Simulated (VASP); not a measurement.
Input:

```
CELL_PARAMETERS angstrom
      5.42247     0.00000     0.00000
      0.00000     3.83427     0.00000
      0.00000     0.00000    26.53737
ATOMIC_POSITIONS crystal
  Cu 0.88505 0.00000 0.64562
  Cu 0.60748 0.50000 0.61127
  Cu 0.97938 0.00000 0.54882
  Cu 0.47938 0.50000 0.45118
  Cu 0.10748 0.00000 0.38873
  Cu 0.38505 0.50000 0.35438
  Cl 0.28257 0.00000 0.60870
  Cl 0.76335 0.50000 0.68980
  Cl 0.23217 0.00000 0.47030
  Cl 0.73217 0.50000 0.52970
  Cl 0.26335 0.00000 0.31020
  Cl 0.78257 0.50000 0.39130
```

Level of theory: PBE GGA, VASP's PBE PAW potentials (set 64) (plane waves; VASP). Run with PREC = Normal, EDIFF = 1E-5, 400 eV cut-off, 4×5×1 Γ-centred mesh, Gaussian smearing of 0.050 eV, potentials Cu Cl.

Question: The ions are relaxed. Predict the relaxed structure.

Answer: 
```
CELL_PARAMETERS angstrom
      5.42247     0.00000     0.00000
      0.00000     3.83427     0.00000
      0.00000     0.00000    26.53737
ATOMIC_POSITIONS crystal
  Cu 0.91839 0.00000 0.66305
  Cu 0.64326 0.50000 0.61648
  Cu 0.92599 0.00000 0.56692
  Cu 0.42599 0.50000 0.43308
  Cu 0.14326 0.00000 0.38352
  Cu 0.41839 0.50000 0.33695
  Cl 0.27136 0.00000 0.61616
  Cl 0.74871 0.50000 0.69771
  Cl 0.24229 0.00000 0.46510
  Cl 0.74229 0.50000 0.53490
  Cl 0.24871 0.00000 0.30229
  Cl 0.77136 0.50000 0.38384
```

Question: How much energy does the relaxation gain?

Answer: The energy (σ→0) changes by -15.7 meV/atom, in 44 ionic steps.

The cell is a thin slab with vacuum, built from CuCl (zinc blende): (110) face.
